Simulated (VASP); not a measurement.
Computed with PBE GGA, VASP's PBE PAW potentials (set 64) (plane waves; VASP).

A VASP calculation is set up with these files.

**POSCAR**
```
PtAs2
1
    6.0183570000     0.0000000000     0.0000000000
    0.0000000000     6.0183570000     0.0000000000
    0.0000000000     0.0000000000     6.0183570000
As Pt
8 4
Direct
  0.6170000000   0.8830000000   0.1170000000
  0.1170000000   0.6170000000   0.8830000000
  0.6170000000   0.6170000000   0.6170000000
  0.3830000000   0.3830000000   0.3830000000
  0.8830000000   0.1170000000   0.6170000000
  0.8830000000   0.3830000000   0.1170000000
  0.1170000000   0.8830000000   0.3830000000
  0.3830000000   0.1170000000   0.8830000000
  0.0000000000   0.5000000000   0.5000000000
  0.5000000000   0.0000000000   0.5000000000
  0.0000000000   0.0000000000   0.0000000000
  0.5000000000   0.5000000000   0.0000000000
```

File KPOINTS:
```
Automatic
0
G
6 6 6
0 0 0
```

### INCAR
```
! general
SYSTEM  = PtAs2
PREC    = Accurate
ENCUT   = 420
LREAL   = .FALSE.
LASPH   = .TRUE.

! electronic loop
EDIFF   = 1E-09
NELM    = 100
ALGO    = Normal
LMAXMIX = 6

! smearing
ISMEAR  = 0
SIGMA   = 0.01

! functional
GGA     = PE

! ions
IBRION  = 2
NSW     = 50
ISIF    = 3
EDIFFG  = -0.005

! output
LWAVE   = .FALSE.
LCHARG  = .FALSE.
```

POTCAR, in this order: As Pt (PBE.64 set). Program: vasp_std.

Output of the run:

**OSZICAR**
```
...
DAV:   9    -0.679266753040E+02   -0.94028E-06   -0.97266E-06  2600   0.153E-02    0.259E-03
DAV:  10    -0.679266758442E+02   -0.54018E-06   -0.43958E-07  2784   0.340E-03    0.230E-03
DAV:  11    -0.679266760739E+02   -0.22968E-06   -0.17308E-07  2704   0.212E-03    0.285E-04
DAV:  12    -0.679266761437E+02   -0.69785E-07   -0.25954E-08  2632   0.605E-04    0.146E-04
DAV:  13    -0.679266761368E+02    0.68585E-08   -0.44571E-10  1504   0.849E-05    0.133E-04
DAV:  14    -0.679266761488E+02   -0.11930E-07   -0.30855E-10  1432   0.928E-05    0.332E-05
DAV:  15    -0.679266761439E+02    0.48221E-08   -0.17228E-10  1416   0.572E-05    0.114E-05
DAV:  16    -0.679266761441E+02   -0.14643E-09   -0.21418E-11  1400   0.246E-05
   2 F= -.67926676E+02 E0= -.67926546E+02  d E =0.287844E-01
       N       E                     dE             d eps       ncg     rms          rms(c)
DAV:   1    -0.684349181650E+02   -0.50824E+00   -0.74476E+00  2328   0.151E+01    0.425E+00
DAV:   2    -0.680501274290E+02    0.38479E+00   -0.20559E+00  2352   0.880E+00    0.154E+00
DAV:   3    -0.680045722850E+02    0.45555E-01   -0.14529E-01  2416   0.229E+00    0.633E-01
DAV:   4    -0.679956720287E+02    0.89003E-02   -0.78304E-02  2440   0.857E-01    0.267E-01
DAV:   5    -0.679937024686E+02    0.19696E-02   -0.11580E-02  2464   0.593E-01    0.171E-01
DAV:   6    -0.679938998874E+02   -0.19742E-03   -0.92665E-04  2600   0.142E-01    0.410E-02
DAV:   7    -0.679939127920E+02   -0.12905E-04   -0.11834E-04  2712   0.610E-02    0.162E-02
DAV:   8    -0.679939076992E+02    0.50928E-05   -0.40217E-05  2560   0.377E-02    0.514E-03
DAV:   9    -0.679939074049E+02    0.29432E-06   -0.28334E-06  2560   0.953E-03    0.964E-04
DAV:  10    -0.679939073206E+02    0.84255E-07   -0.17586E-07  2928   0.154E-03    0.716E-04
DAV:  11    -0.679939073783E+02   -0.57650E-07   -0.63939E-08  2624   0.127E-03    0.162E-04
DAV:  12    -0.679939073668E+02    0.11458E-07   -0.46310E-09  2328   0.366E-04    0.429E-05
DAV:  13    -0.679939073562E+02    0.10637E-07   -0.29802E-10  1416   0.690E-05    0.238E-05
DAV:  14    -0.679939073571E+02   -0.90313E-09   -0.65536E-11  1432   0.367E-05
   3 F= -.67993907E+02 E0= -.67993907E+02  d E =-.384468E-01
       N       E                     dE             d eps       ncg     rms          rms(c)
DAV:   1    -0.679939891682E+02   -0.81812E-04   -0.16095E-03  2328   0.221E-01    0.619E-02
DAV:   2    -0.679939048016E+02    0.84367E-04   -0.43438E-04  2352   0.130E-01    0.243E-02
DAV:   3    -0.679938943607E+02    0.10441E-04   -0.30465E-05  2432   0.324E-02    0.110E-02
DAV:   4    -0.679938900346E+02    0.43260E-05   -0.18183E-05  2424   0.131E-02    0.412E-03
DAV:   5    -0.679938896991E+02    0.33557E-06   -0.32588E-06  2456   0.978E-03    0.280E-03
DAV:   6    -0.679938896374E+02    0.61685E-07   -0.26819E-07  2608   0.233E-03    0.666E-04
DAV:   7    -0.679938895470E+02    0.90419E-07   -0.14199E-08  2720   0.385E-04    0.264E-04
DAV:   8    -0.679938895376E+02    0.93542E-08   -0.98625E-09  2472   0.551E-04    0.731E-05
DAV:   9    -0.679938895386E+02   -0.10277E-08   -0.98750E-10  1352   0.163E-04    0.266E-05
DAV:  10    -0.679938895415E+02   -0.28476E-08   -0.64822E-11  1312   0.370E-05    0.224E-05
DAV:  11    -0.679938895454E+02   -0.38617E-08   -0.47238E-11  1264   0.334E-05    0.395E-06
DAV:  12    -0.679938895462E+02   -0.89130E-09   -0.10431E-11  1248   0.124E-05
   4 F= -.67993890E+02 E0= -.67993890E+02  d E =-.384290E-01
       N       E                     dE             d eps       ncg     rms          rms(c)
DAV:   1    -0.679942430148E+02   -0.35347E-03   -0.15759E-02  2376   0.436E-01    0.425E-02
DAV:   2    -0.679943166690E+02   -0.73654E-04   -0.83407E-04  2688   0.909E-02    0.210E-02
DAV:   3    -0.679943175459E+02   -0.87690E-06   -0.13711E-05  2632   0.144E-02    0.134E-02
DAV:   4    -0.679943185042E+02   -0.95831E-06   -0.28487E-06  2624   0.789E-03    0.410E-03
DAV:   5    -0.679943188711E+02   -0.36691E-06   -0.41636E-07  2648   0.287E-03    0.134E-03
DAV:   6    -0.679943189770E+02   -0.10589E-06   -0.10189E-07  2640   0.131E-03    0.295E-04
DAV:   7    -0.679943189636E+02    0.13379E-07   -0.87526E-09  2512   0.361E-04    0.835E-05
DAV:   8    -0.679943189753E+02   -0.11696E-07   -0.40628E-10  1464   0.802E-05    0.343E-05
DAV:   9    -0.679943189784E+02   -0.30732E-08   -0.62704E-11  1408   0.337E-05    0.148E-05
DAV:  10    -0.679943189780E+02    0.42201E-09   -0.26754E-11  1400   0.150E-05
   5 F= -.67994319E+02 E0= -.67994319E+02  d E =-.429432E-03
       N       E                     dE             d eps       ncg     rms          rms(c)
DAV:   1    -0.679943336562E+02   -0.14678E-04   -0.97438E-04  2392   0.108E-01    0.106E-02
DAV:   2    -0.679943383044E+02   -0.46481E-05   -0.51767E-05  2688   0.226E-02    0.524E-03
DAV:   3    -0.679943385091E+02   -0.20478E-06   -0.84728E-07  2624   0.357E-03    0.337E-03
DAV:   4    -0.679943387805E+02   -0.27135E-06   -0.17742E-07  2624   0.197E-03    0.103E-03
DAV:   5    -0.679943388657E+02   -0.85185E-07   -0.26217E-08  2648   0.721E-04    0.334E-04
DAV:   6    -0.679943388949E+02   -0.29277E-07   -0.63583E-09  2584   0.327E-04    0.742E-05
DAV:   7    -0.679943388916E+02    0.33187E-08   -0.51032E-10  1432   0.896E-05    0.202E-05
DAV:   8    -0.679943388949E+02   -0.32296E-08   -0.58473E-11  1376   0.290E-05    0.945E-06
DAV:   9    -0.679943388954E+02   -0.51114E-09   -0.40633E-12  1328   0.112E-05
   6 F= -.67994339E+02 E0= -.67994339E+02  d E =-.449349E-03
       N       E                     dE             d eps       ncg     rms          rms(c)
DAV:   1    -0.679947409818E+02   -0.40209E-03   -0.69623E-03  2328   0.461E-01    0.129E-01
DAV:   2    -0.679943868879E+02    0.35409E-03   -0.18776E-03  2352   0.269E-01    0.503E-02
DAV:   3    -0.679943489156E+02    0.37972E-04   -0.13136E-04  2432   0.675E-02    0.227E-02
DAV:   4    -0.679943458831E+02    0.30325E-05   -0.78379E-05  2416   0.272E-02    0.855E-03
DAV:   5    -0.679943433244E+02    0.25587E-05   -0.13828E-05  2464   0.202E-02    0.578E-03
DAV:   6    -0.679943436668E+02   -0.34236E-06   -0.11386E-06  2576   0.477E-03    0.135E-03
DAV:   7    -0.679943438511E+02   -0.18428E-06   -0.59972E-08  2736   0.813E-04    0.551E-04
DAV:   8    -0.679943438600E+02   -0.89449E-08   -0.43019E-08  2528   0.116E-03    0.155E-04
DAV:   9    -0.679943438576E+02    0.23683E-08   -0.46488E-09  2384   0.347E-04    0.564E-05
DAV:  10    -0.679943438502E+02    0.74069E-08   -0.74372E-11  1304   0.359E-05    0.378E-05
DAV:  11    -0.679943438416E+02    0.86084E-08   -0.11707E-10  1264   0.533E-05    0.487E-06
DAV:  12    -0.679943438424E+02   -0.82309E-09   -0.27246E-11  1232   0.189E-05
   7 F= -.67994344E+02 E0= -.67994344E+02  d E =-.494708E-05
       N       E                     dE             d eps       ncg     rms          rms(c)
DAV:   1    -0.679944371769E+02   -0.93335E-04   -0.12756E-03  2328   0.197E-01    0.551E-02
DAV:   2    -0.679943700879E+02    0.67089E-04   -0.34405E-04  2352   0.115E-01    0.216E-02
DAV:   3    -0.679943616957E+02    0.83921E-05   -0.24090E-05  2432   0.289E-02    0.977E-03
DAV:   4    -0.679943580215E+02    0.36742E-05   -0.14414E-05  2416   0.117E-02    0.367E-03
DAV:   5    -0.679943577741E+02    0.24745E-06   -0.25817E-06  2464   0.871E-03    0.250E-03
DAV:   6    -0.679943577145E+02    0.59646E-07   -0.21262E-07  2576   0.207E-03    0.595E-04
DAV:   7    -0.679943576330E+02    0.81450E-07   -0.11382E-08  2672   0.342E-04    0.235E-04
DAV:   8    -0.679943576248E+02    0.81809E-08   -0.78747E-09  2376   0.493E-04    0.664E-05
DAV:   9    -0.679943576260E+02   -0.11933E-08   -0.80258E-10  1272   0.148E-04    0.238E-05
DAV:  10    -0.679943576284E+02   -0.23647E-08   -0.57458E-11  1216   0.335E-05    0.202E-05
DAV:  11    -0.679943576320E+02   -0.36616E-08   -0.36098E-11  1184   0.300E-05    0.360E-06
DAV:  12    -0.679943576326E+02   -0.58844E-09   -0.61488E-12  1152   0.111E-05
   8 F= -.67994358E+02 E0= -.67994358E+02  d E =-.187373E-04
```

### OUTCAR
```
------------------------ aborting loop because EDIFF is reached ----------------------------------------
  FORCE on cell =-STRESS in cart. coord.  units (eV):
  Direction    XX          YY          ZZ          XY          YZ          ZX
  --------------------------------------------------------------------------------------
  Total        0.0166344      0.0166344      0.0166344     -0.0000000      0.0000000      0.0000000
  in kB        0.1198473      0.1198473      0.1198473     -0.0000000      0.0000000      0.0000000
  external PRESSURE =       0.1198473 kB  Pullay stress =       0.0000000 kB
  volume of cell :      222.38
      direct lattice vectors                 reciprocal lattice vectors
     6.058472894  0.000000000  0.000000000     0.165058096 -0.000000000 -0.000000000
     0.000000000  6.058472894  0.000000000    -0.000000000  0.165058096 -0.000000000
     0.000000000  0.000000000  6.058472894    -0.000000000 -0.000000000  0.165058096
  FREE ENERGIE OF THE ION-ELECTRON SYSTEM (eV)
  ---------------------------------------------------
  free  energy   TOTEN  =       -67.9943576326 eV

  energy  without entropy=      -67.9943576326  energy(sigma->0) =      -67.99435763

 reached required accuracy - stopping structural energy minimisation
```
(Selected blocks of OUTCAR.)

CONTCAR:
```
PtAs2
   1.00000000000000
     6.0584728943069877    0.0000000000000000    0.0000000000000000
     0.0000000000000000    6.0584728943069877    0.0000000000000000
     0.0000000000000000    0.0000000000000000    6.0584728943069877
  As              Pt
     8     4
Direct
     0.6167045123043638    0.8832954876956362    0.1167045123043638
     0.1167045123043638    0.6167045123043638    0.8832954876956362
     0.6167045123043638    0.6167045123043638    0.6167045123043638
     0.3832954876956363    0.3832954876956363    0.3832954876956363
     0.8832954876956362    0.1167045123043638    0.6167045123043638
     0.8832954876956362    0.3832954876956363    0.1167045123043638
     0.1167045123043638    0.8832954876956362    0.3832954876956363
     0.3832954876956363    0.1167045123043638    0.8832954876956362
     0.0000000000000000    0.5000000000000000    0.5000000000000000
     0.5000000000000000    0.0000000000000000    0.5000000000000000
     0.0000000000000000    0.0000000000000000    0.0000000000000000
     0.5000000000000000    0.5000000000000000    0.0000000000000000
```

Energy and stress use the plane-wave basis of the starting cell.

The structure is a typed PtAs2 crystal. This run relaxes it. Symmetry was kept, so distortions that lower it aren't found. The run is one of a series of settings (EDIFF = 1E-09, EDIFFG = -0.005, ENCUT = 420, IBRION = 2, ISIF = 3, NSW = 50, KPOINTS 6×6×6 Γ-centred mesh against the base run), some of them coarse on purpose.
